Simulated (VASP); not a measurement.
```
SrSe
1.0
    0.00000     3.12000     3.12000
    3.12000     0.00000     3.12000
    3.12000     3.12000     0.00000
Sr Se
1 1
Direct
  0.00000   0.00000   0.00000
  0.50000   0.50000   0.50000
```

Method: PBE GGA, VASP's PBE PAW potentials (set 64) (plane waves; VASP 6.6.1). Settings: 400 eV cut-off, 7×7×7 Γ-centred mesh, Gaussian smearing of 0.050 eV, potentials Sr_sv Se.

Energy and stress use the plane-wave basis of the starting cell.

Problem. The ions, cell shape and volume are relaxed. Which structure does the run end with?

Solution. 
```
SrSe
1.0
    0.00000     3.15034     3.15034
    3.15034     0.00000     3.15034
    3.15034     3.15034     0.00000
Sr Se
1 1
Cartesian
  0.00000   0.00000   0.00000
  3.15034   3.15034   3.15034
```
Space group Fm-3m (225), at a tolerance of 0.03 Å.

Problem. How do energy and volume change from the first to the last step?

Solution. The energy (σ→0) changes by -3.5 meV/atom and the volume by +2.9 %, in 3 ionic steps.

```json
[
 {"step": "1", "E(σ→0) (eV)": "-9.2630", "max force (eV/Å)": "0.000", "pressure (GPa)": "1.28", "volume (Å³)": "60.74"},
 {"step": "2", "E(σ→0) (eV)": "-9.2697", "max force (eV/Å)": "0.000", "pressure (GPa)": "-0.24", "volume (Å³)": "62.90"},
 {"step": "3", "E(σ→0) (eV)": "-9.2700", "max force (eV/Å)": "0.000", "pressure (GPa)": "0.01", "volume (Å³)": "62.53"}
]
```

The compound is SrSe in the rock salt structure. This run relaxes it. Symmetry was kept, so distortions that lower it aren't found.
